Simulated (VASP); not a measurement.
Input for VASP

KPOINTS:
```
Automatic mesh
0
Gamma
7 7 4
0 0 0
```

INCAR:
```
SYSTEM = MnAs
PREC = Accurate
ENCUT = 400
EDIFF = 1E-6
NELM = 100
ALGO = Normal
LREAL = .FALSE.
LASPH = .TRUE.
ISMEAR = 1
SIGMA = 0.1
GGA = PE
LMAXMIX = 4
LORBIT = 10
LWAVE = .FALSE.
LCHARG = .FALSE.
ISIF = 2
ISPN = 2
```

**POSCAR**
```
MnAs
1
    1.8600000000    -3.2216140000     0.0000000000
    1.8600000000     3.2216140000     0.0000000000
    0.0000000000     0.0000000000     5.7000000000
Mn As
2 2
Direct
  0.0000000000   0.0000000000   0.5000000000
  0.0000000000   0.0000000000   0.0000000000
  0.3333330000   0.6666670000   0.2500000000
  0.6666670000   0.3333330000   0.7500000000
```

POTCAR, in this order: Mn_pv As (PBE.64 set). Program: vasp_std.

The run wrote:

File standard output:
```
 POSCAR found type information on POSCAR MnAs
 POSCAR found :  2 types and       4 ions
 Reading from existing POTCAR
 Reading from existing POTCAR
 LDA part: xc-table for (Slater+PW92), standard interpolation
 POSCAR, INCAR and KPOINTS ok, starting setup
 WAVECAR not read
 entering main loop
       N       E                     dE             d eps       ncg     rms          rms(c)
DAV:   1     0.289992775326E+03    0.28999E+03   -0.18100E+04  1232   0.146E+03
DAV:   2    -0.736985374794E+01   -0.29736E+03   -0.29205E+03  1068   0.415E+02
DAV:   3    -0.294091501524E+02   -0.22039E+02   -0.21673E+02  1438   0.108E+02
DAV:   4    -0.299766479645E+02   -0.56750E+00   -0.56219E+00  1194   0.158E+01
DAV:   5    -0.299948256936E+02   -0.18178E-01   -0.18111E-01  1266   0.275E+00    0.177E+01
DAV:   6    -0.359502826050E+02   -0.59555E+01   -0.12204E+02  1302   0.868E+01    0.322E+01
DAV:   7    -0.265231476721E+02    0.94271E+01   -0.74330E+01  1260   0.640E+01    0.376E+00
DAV:   8    -0.265647689978E+02   -0.41621E-01   -0.19129E+00  1146   0.806E+00    0.159E+00
DAV:   9    -0.265489596943E+02    0.15809E-01   -0.16727E-01  1374   0.274E+00    0.543E-01
DAV:  10    -0.265486931530E+02    0.26654E-03   -0.72384E-03  1270   0.824E-01    0.111E-01
DAV:  11    -0.265486679855E+02    0.25167E-04   -0.72244E-04  1340   0.256E-01    0.393E-02
DAV:  12    -0.265486653872E+02    0.25983E-05   -0.78308E-05  1224   0.575E-02    0.150E-02
DAV:  13    -0.265486658078E+02   -0.42055E-06   -0.14993E-05  1370   0.254E-02    0.769E-03
DAV:  14    -0.265486650044E+02    0.80332E-06   -0.39347E-06   992   0.974E-03
   1 F= -.26548665E+02 E0= -.26547939E+02  d E =-.217831E-02
```

### OUTCAR
```
------------------------ aborting loop because EDIFF is reached ----------------------------------------
  FORCE on cell =-STRESS in cart. coord.  units (eV):
  Direction    XX          YY          ZZ          XY          YZ          ZX
  --------------------------------------------------------------------------------------
  Total       -8.2819618     -8.2819593     -9.4266973     -0.0000000      0.0000000      0.0000000
  in kB     -194.2461894   -194.2461289   -221.0949601     -0.0000000      0.0000000      0.0000000
  external PRESSURE =    -203.1957595 kB  Pullay stress =       0.0000000 kB
  volume of cell :       68.31
      direct lattice vectors                 reciprocal lattice vectors
     1.860000000 -3.221614000  0.000000000     0.268817204 -0.155201709  0.000000000
     1.860000000  3.221614000  0.000000000     0.268817204  0.155201709  0.000000000
     0.000000000  0.000000000  5.700000000     0.000000000  0.000000000  0.175438596
 POSITION                                       TOTAL-FORCE (eV/Angst)
 -----------------------------------------------------------------------------------
      0.00000      0.00000      2.85000        -0.000000      0.000000      0.000000
      0.00000      0.00000      0.00000        -0.000000      0.000000      0.000000
      1.86000      1.07387      1.42500         0.000000     -0.000000     -0.000000
      1.86000     -1.07387      4.27500         0.000000      0.000000      0.000000
 -----------------------------------------------------------------------------------
    total drift:                               -0.000000     -0.000000     -0.000000
  FREE ENERGIE OF THE ION-ELECTRON SYSTEM (eV)
  ---------------------------------------------------
  free  energy   TOTEN  =       -26.5486650044 eV

  energy  without entropy=      -26.5464866954  energy(sigma->0) =      -26.54793890

 total charge

# of ion       s       p       d       tot
------------------------------------------
    1        0.261   6.210   5.155  11.625
    2        0.261   6.210   5.155  11.625
    3        1.210   1.445   0.059   2.714
    4        1.210   1.445   0.059   2.714
--------------------------------------------------
tot          2.941  15.310  10.426  28.677
```
(Selected blocks of OUTCAR.)

**Question.** The run ends quietly. Is anything wrong with it?

**Answer.** The cause: ISPIN is misspelt, so the run is not spin-polarised. The run ends without an error. Against the sound run, the energy per atom (σ→0) goes up by 0.418 eV/atom; the pressure drops by 16.25 GPa. To mend it, set ISPIN = 2, set MAGMOM = 3.6 3.6 0.0 0.0, remove ISPN.

The mended run (PBE GGA, plane waves, VASP's PBE PAW potentials (set 64)) converges, and its OSZICAR ends with
```
   1 F= -.28219836E+02 E0= -.28220786E+02  d E =0.285050E-02  mag=     6.3512
```

The compound is MnAs in the NiAs type structure. The cell was not relaxed at this level. The run is not spin-polarised, so no magnetic state was tried.
